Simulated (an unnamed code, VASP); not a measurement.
## Cross-check of Al31P33 (P_Al) between VASP and the unnamed code

Aim: how closely do two programs agree when they are given the same cell, functional and k mesh? The cell is taken from a series of runs on this material, whose earlier steps may have relaxed, scaled, displaced or heated it; both programs get it as it stands.

Method: plane waves, with VASP 6.6.1 beside it; HSE06, in the unnamed code.

**1. Starting point**

The cell holds 64 atoms: 31 Al and 33 P. Cell: a = 10.867 Å, b = 10.867 Å, c = 10.867 Å, α = 90.0°, β = 90.0°, γ = 90.0°. It derives from AlP (AlP (F-43m)). Nearest the centre at fractional (0.500, 0.500, 0.500): P60 at 0.01 Å, P56 at 2.36 Å, P35 at 2.37 Å, P53 at 2.37 Å, P46 at 2.38 Å, Al27 at 3.83 Å, Al18 at 3.83 Å, Al26 at 3.83 Å.

Coordinates:

```cif
data_structure
_symmetry_space_group_name_H-M 'P 1'
_symmetry_Int_Tables_number 1
_cell_length_a 10.8675
_cell_length_b 10.8675
_cell_length_c 10.8675
_cell_angle_alpha 90.000
_cell_angle_beta 90.000
_cell_angle_gamma 90.000
_cell_volume 1283.48
loop_
_atom_site_label
_atom_site_type_symbol
_atom_site_fract_x
_atom_site_fract_y
_atom_site_fract_z
_atom_site_occupancy
Al1 Al 0.99996 0.00035 0.00082 1
Al2 Al 0.00057 0.25036 0.25089 1
Al3 Al 0.24992 0.00089 0.25080 1
Al4 Al 0.24994 0.25052 0.00133 1
Al5 Al 0.99986 0.00031 0.50096 1
Al6 Al 0.99961 0.25048 0.75077 1
Al7 Al 0.25011 0.99996 0.75088 1
Al8 Al 0.25006 0.25038 0.50141 1
Al9 Al 0.99986 0.50040 0.00100 1
Al10 Al 0.99941 0.75028 0.25095 1
Al11 Al 0.25009 0.50109 0.25097 1
Al12 Al 0.24995 0.75035 0.00041 1
Al13 Al 0.00000 0.50040 0.50092 1
Al14 Al 0.00054 0.75047 0.75098 1
Al15 Al 0.25005 0.49976 0.75078 1
Al16 Al 0.25002 0.75039 0.50017 1
Al17 Al 0.49987 0.00037 0.00108 1
Al18 Al 0.50091 0.25026 0.25090 1
Al19 Al 0.75007 0.99979 0.25103 1
Al20 Al 0.75005 0.25037 0.00047 1
Al21 Al 0.49984 0.00039 0.50086 1
Al22 Al 0.49946 0.25065 0.75064 1
Al23 Al 0.74981 0.00100 0.75096 1
Al24 Al 0.74991 0.25048 0.50007 1
Al25 Al 0.50002 0.50029 0.00088 1
Al26 Al 0.49918 0.75006 0.25120 1
Al27 Al 0.74988 0.49955 0.25119 1
Al28 Al 0.74983 0.75043 0.00145 1
Al29 Al 0.50062 0.75034 0.75097 1
Al30 Al 0.75014 0.50123 0.75095 1
Al31 Al 0.74968 0.75024 0.50194 1
P32 P 0.12543 0.12576 0.37606 1
P33 P 0.12548 0.37561 0.12644 1
P34 P 0.37505 0.12599 0.12641 1
P35 P 0.37402 0.37416 0.37456 1
P36 P 0.12507 0.12546 0.87576 1
P37 P 0.12503 0.37541 0.62581 1
P38 P 0.37503 0.12546 0.62583 1
P39 P 0.37499 0.37538 0.87584 1
P40 P 0.12494 0.62537 0.37590 1
P41 P 0.12495 0.87523 0.12596 1
P42 P 0.37500 0.62532 0.12578 1
P43 P 0.37486 0.87546 0.37580 1
P44 P 0.12545 0.62521 0.87538 1
P45 P 0.12559 0.87491 0.62582 1
P46 P 0.37399 0.62659 0.62694 1
P47 P 0.37512 0.87492 0.87552 1
P48 P 0.62508 0.12518 0.37592 1
P49 P 0.62510 0.37534 0.12587 1
P50 P 0.87494 0.12537 0.12604 1
P51 P 0.87515 0.37531 0.37589 1
P52 P 0.62470 0.12600 0.87544 1
P53 P 0.62613 0.37481 0.62663 1
P54 P 0.87432 0.12599 0.62577 1
P55 P 0.87452 0.37546 0.87536 1
P56 P 0.62573 0.62589 0.37541 1
P57 P 0.62473 0.87476 0.12672 1
P58 P 0.87424 0.62527 0.12655 1
P59 P 0.87431 0.87457 0.37619 1
P60 P 0.49975 0.50026 0.50102 1
P61 P 0.62501 0.62538 0.87599 1
P62 P 0.62479 0.87552 0.62602 1
P63 P 0.87519 0.62550 0.62600 1
P64 P 0.87473 0.87536 0.87579 1
```

**2. The unnamed code: single point, HSE06**

The unnamed code runs on its default PAW (the set named soft_2) files.

A single point takes one fixed geometry, so differences don't come from the geometry; what else differs is listed under the comparison.

Input file input.yaml:

```yaml
crystal:
  checkpoint: "../q0.relax_smeared.run"
  host: checkpoint
basis:
  ecutwfc: 420
  xc_grid: 2
hamiltonian:
  xc: hse06
kpoints:
  mp_grid: { grid: [1, 1, 1] }
scf:
  occupations: { method: fermi_dirac, width: 0.01 }
  max_iter: 80
output:
  forces: true
  eigenvalues: true
  charged_corrections:
    epsilon: 8.28
    static_epsilon: 10.4
    defect_position: [0.5, 0.5, 0.5]
  eigenstates: { localisation: true }
  populations: true
  write_density: true
  write_potential: true
  volumetric_format: npy
checkpoint:
  read: "../q0.relax_smeared.run"
  write: "../q0.point.run"
  compress: false
  write_wavefunctions: false
  write_every: 100000
```

Run with:

```console
> dft run input.yaml --threads 4 --pin off --max-ram 11304MiB --backend cpu --events-out ev --progress --plain --runs-dir out
```

Numbers of over 12 decimals in the logs are rounded to 6 here.

Log:

```text
crystal.checkpoint: the structure is that of <dir>, a `relax` run, at its step 4: its result, under hse06 at a charge of 0 e; 64 atoms read, 0 with a starting moment; crystal.structure_sha256 for this input is
exact exchange: scf.exx.singularity resolves to wigner_seitz, which cuts the screened interaction at the faces of the exchange supercell's Wigner-Seitz cell, so that each pair interacts once, at the shortest of its separations (the periodic images that this leaves out come, for a point-like exchange hole, to about 0.003 eV on a filled level). The cut falls within the interaction's reach, and what an exchange supercel [...]
Engine: dft, aarch64-unknown-linux-gnu
Pseudopotentials: kind: paw
Pseudopotential: Al, paw, valence charge 3, recommended cutoff 420 eV (normal), Al.paw
Pseudopotential: P, paw, valence charge 5, recommended cutoff 420 eV (normal), P.paw
Functional definition: HSE06
  parameter a = 0.25
  parameter omega = 0.11/bohr
  exchange = pbe_x - a*pbe_x_sr(omega) + a*exact_x_sr(omega)
  correlation = pbe_c
Crystal: 64 atoms, lattice volume = 1283.479 Å³
Basis set: ecut = 420 eV, 25173 PW (Γ), exchange–correlation on 150×150×150 points (8 copies of the dense FFT grid, shifted against one another)
Bands: 193, of which v1, the nominal top of the filled ones, is band 129 counted from 1 (128 counted from 0)
Symmetry: 1 space group operations
Space group: P1 (ITA 1), of the structure as read, at distance tolerance 1.1e-4 Å
k-points: 1
Non-local potential: Al, projectors of the file, l = 0: 2, l = 1: 2, l = 2: 1
Non-local potential: P, projectors of the file, l = 0: 2, l = 1: 2, l = 2: 2
PAW form: soft (Blöchl's): semilocal exchange-correlation on the pseudo side does not see the compensation charge
PAW frozen core: Al, regenerated for the run's functional, and the local potential with it (the file was generated under x = pbe(κ = 0.804, μ = 0.219515), c = pbe(β = 0.066725))
PAW frozen core: P, regenerated for the run's functional, and the local potential with it (the file was generated under x = pbe(κ = 0.804, μ = 0.219515), c = pbe(β = 0.066725))
PAW one-centre angular grid: Al, 110 points (default); XC on 64 Gauss nodes
PAW one-centre angular grid: P, 110 points (default); XC on 64 Gauss nodes
Initial density: read from a saved state, or passed on in memory by an earlier SCF of this step, an earlier step, the calling program or the single point that the run made first
Stability of the state it starts from, as read at its close in the unpolarized treatment: not read, because the functional holds exact exchange (a hybrid, or Hartree-Fock), whose exchange loop this test does not read (fock_operator)
Initial wavefunctions: those read from a saved state, or passed on in memory by an earlier step or the calling program
Functional: x = pbe(κ = 0.804, μ = 0.219515) + 0.25 (exact − pbe) at short range (hse, ω = 0.207870 Å⁻¹), c = pbe(β = 0.066725); HSE06 as pw.x's `hse` composes it (authors' and Libxc's form: `xc: wpbeh`)
Exchange kernel: α = 0.2500, screened, ω = 0.2079 Å⁻¹, Wigner–Seitz truncation, v(0) = 943.2155 eV·Å³, q-mesh 1×1×1, nearest image of the exchange supercell L = 10.87 Å, pair-density grid 45×45×45, without the augmentation charges, whose exchange is taken in its separable form (sized by the pseudopotential files, 75×75×75 at the most)
Frozen-core exchange: fock
iter 1 solved again at ethr=5.59e-12 eV; its pass at ethr=1.00e-1 eV (dr2=1.44e-8 eV) is discarded
SCF iter   1: F=—  HF=-41666.233527 eV  |F-HF|=—  |Δ(HF+E_count)|=         —  Δρ=1.07e-6  dr2=1.57e-8  ethr=5.59e-12  ⟨swp⟩=14.0  Hψ=860  notcnv=0
preconditioner: auto → none  [insulator: Δε(μ)=0.777 eV  Ē_g=9.921 eV  σ=0.010 eV  W_gap=1.00  n_scr=202 (ndim 8)  ℏωp=16.6 eV  f_vac=0.000  D(μ)=0.00/eV (n_scr^D=0)]
SCF iter   2: F=-41666.233527 eV  HF=-41666.233527 eV  |F-HF|=1.31e-8  |Δ(HF+E_count)|=   2.10e-9  Δρ=6.12e-7  dr2=1.59e-8  ethr=5.59e-12  ⟨swp⟩=4.0  Hψ=381  notcnv=0
SCF 1 converged in 2 iterations: F = -41666.233527 eV  dr2 = 1.59e-8
[...]
SCF iter   2: F=—  HF=-41666.233527 eV  |F-HF|=—  |Δ(HF+E_count)|=   4.39e-9  Δρ=5.84e-7  dr2=4.59e-8  ethr=1.01e-11  ⟨swp⟩=4.0  Hψ=409  notcnv=0
iter 3 solved again at ethr=1.00e-12 eV; its pass at ethr=1.01e-11 eV (dr2=4.57e-10 eV) is discarded
SCF iter   3: F=—  HF=-41666.233527 eV  |F-HF|=—  |Δ(HF+E_count)|=   8.96e-9  Δρ=2.56e-7  dr2=5.66e-10  ethr=1.00e-12  ⟨swp⟩=3.0  Hψ=697  notcnv=0
SCF iter   4: F=-41666.233527 eV  HF=-41666.233527 eV  |F-HF|=4.87e-10  |Δ(HF+E_count)|=  6.84e-10  Δρ=8.45e-8  dr2=5.64e-10  ethr=1.00e-12  ⟨swp⟩=7.0  Hψ=369  notcnv=0
SCF 2 converged in 4 iterations: F = -41666.233527 eV  dr2 = 5.64e-10
  Residual-converged pass: ⟨swp⟩=4.0  Hψ=419  notcnv=0  max |occ|·‖R‖ = 2.6e-7 eV (tolerance 2.7e-7 eV)  dr2=6.54e-10  dr2_onsite=3.07e-12  max |Δocc| = 8.2e-28
hybrid outer 2: dexx = +5.280e-10 eV, tail = 1.13e-9 eV, Δε = 3.81e-5 eV (about 1.84e-5 eV left of the loop's levels), ΔF = 4.00e-5 eV/Å (tail 1.88e-4)
hybrid SCF converged: 2 outer / 6 inner (+0 warm-up), last move |dexx| = 5.28e-10 eV, tail = 1.13e-9 eV
Stability not checked: this state was not tested for a lower state beside it, because the functional holds exact exchange (a hybrid, or Hartree-Fock), whose exchange loop this test does not read (fock_operator; see scf.lower_state_search)
Free energy (F): -41666.233527 eV
Frozen-core exchange: fock
Harris-Foulkes:  -41666.233527 eV  (|F-HF|=4.87e-10)
Internal energy: -41666.233527 eV  (E = F + TS)
E sigma→0 (E₀):  -41666.233527 eV
Fermi energy:    6.510879 eV
--- Per-component energies (eV) ---
  E_band       = -51.350722
  E_kinetic    = 3079.059201
  E_local      = -2670.017986  (includes V_loc(G=0)·N_el)
  E_nonlocal   = 1430.967263
  E_hartree    = 821.966013
  E_xc         = -2680.478752
  E_vxc        = -2388.619425  (∫ρ·V_xc dr)
  E_exx        = -385.912072  (= α·E_x^exact, valence–valence)
  E_paw        = -33525.203285  (= ΣΔE_a)
  E_vpaw       = -374.847655  (= ΣTr[D̂ρ^β])
  E_aug_tail   = 0.000042  (compensation charges beyond the density's cutoff)
  E_ewald      = -7732.727142
  E_core_change = -3.886809  (= ΣΔE_core)
  E_smearing   = -0.000000  (= −TS)
  E_closure    = -0.000000  (closes the sum)
  Σ components = -41666.233527   (vs F -41666.233527, Δ=0.00e0)
--- Forces (eV/Å), atoms counted from 1 ---
  atom   1  Al    -0.00117018     0.00143736    -0.00124431
  atom   2  Al    -0.00344147     0.00120421     0.00022161
  atom   3  Al     0.00169671     0.00142899     0.00320771
  atom   4  Al     0.00411370    -0.00148401     0.00429215
  atom   5  P      0.00082078     0.00010970    -0.00472776
  atom   6  P      0.00229031     0.00127365     0.00082196
  atom   7  P      0.00007570     0.00295785    -0.00205841
  atom   8  P      0.00492838     0.00752797    -0.00158734
  atom   9  Al    -0.00457701     0.00379033     0.00294076
  atom  10  Al    -0.00602007     0.00011152     0.00614485
  atom  11  Al     0.00334027    -0.00018543    -0.00126767
  atom  12  Al    -0.00226339     0.00417375    -0.00299376
  atom  13  P     -0.00023755     0.00277974    -0.00362519
  atom  14  P      0.00022158    -0.00154452     0.00316732
  atom  15  P     -0.00065064     0.00546192     0.00229278
  atom  16  P      0.00104153     0.00159167    -0.00133683
  atom  17  Al    -0.00083958    -0.00239879    -0.00344445
  atom  18  Al     0.00302899     0.00222813    -0.00016449
  atom  19  Al    -0.00191623    -0.00596148     0.00061470
  atom  20  Al     0.00266468     0.00264413     0.00294770
  atom  21  P     -0.00033442    -0.00185612    -0.00197519
  atom  22  P      0.00081817     0.00089952    -0.00086635
  atom  23  P     -0.00194591     0.00114577    -0.00335417
  atom  24  P      0.00249963     0.00111746    -0.00075356
[...]
atom  57  P      0.00396540    -0.00857379    -0.00227263
  atom  58  Al     0.00121838     0.00253039    -0.00294634
  atom  59  Al    -0.00614546    -0.00657143     0.00032929
  atom  60  Al     0.00507952    -0.00299269     0.00289385
  atom  61  P     -0.00103647     0.00145533    -0.00057134
  atom  62  P      0.00483491     0.00091523    -0.00398061
  atom  63  P     -0.00123651    -0.00144759     0.00261356
  atom  64  P      0.00559971     0.00373956     0.00427129
  max |Σ_I F_I| component: 9.34e-6 eV/Å
--- Band table (eV) ---
  k-point 0: bands = [... 125 lower, 4.7217, 4.7219, 4.7225, 6.1278, 6.9047, 6.9049, 6.9052, 7.9964, ... 60 higher]
--- Löwdin populations: 64 sites ---
  site symbol       q [e]
     0     Al      2.5575
     1     Al      2.5569
     2     Al      2.5568
     3     Al      2.5568
     4      P      5.3783
     5      P      5.3784
     6      P      5.3785
     7      P      5.2595
     8     Al      2.5693
     9     Al      2.5570
    10     Al      2.5568
    11     Al      2.5646
    12      P      5.3812
    13      P      5.3831
    14      P      5.3830
    15      P      5.3829
    16     Al      2.5693
    17     Al      2.5571
    18     Al      2.5649
    19     Al      2.5569
    20      P      5.3831
    21      P      5.3813
    22      P      5.3829
    23      P      5.3829
[...]
56      P      4.7716
    57     Al      2.5651
    58     Al      2.5649
    59     Al      2.5648
    60      P      5.3831
    61      P      5.3830
    62      P      5.3829
    63      P      5.3813
  spilling = 0.008294 (of n_electrons = 258.000000)
```

Run time: 75 s. Hardware: 4 threads of Arm Neoverse V1, shared host; peak memory 2.3 GiB.

Reading the cycles: dr2 is the Hartree energy of the density residual (eV), the measure of convergence; HF is the Harris–Foulkes estimate of the energy, which meets the free energy F at convergence.

(Part 1 of 2 ends here.)

[Lines on the potential files, build, host, timing and source positions are cut from VASP's logs without a mark.]

[Logs are printed without paths, hosts, clocks, repeated set-up lines and the standing remarks that a program may print on its own settings, such as how far it seeks lower states.]

[Hosts, paths, dates, database ids (printed as entryN), source tags and the programs' standing remarks are cut or masked in the printed files.]

[VASP runs that did not converge can be left out without a line of their own.]
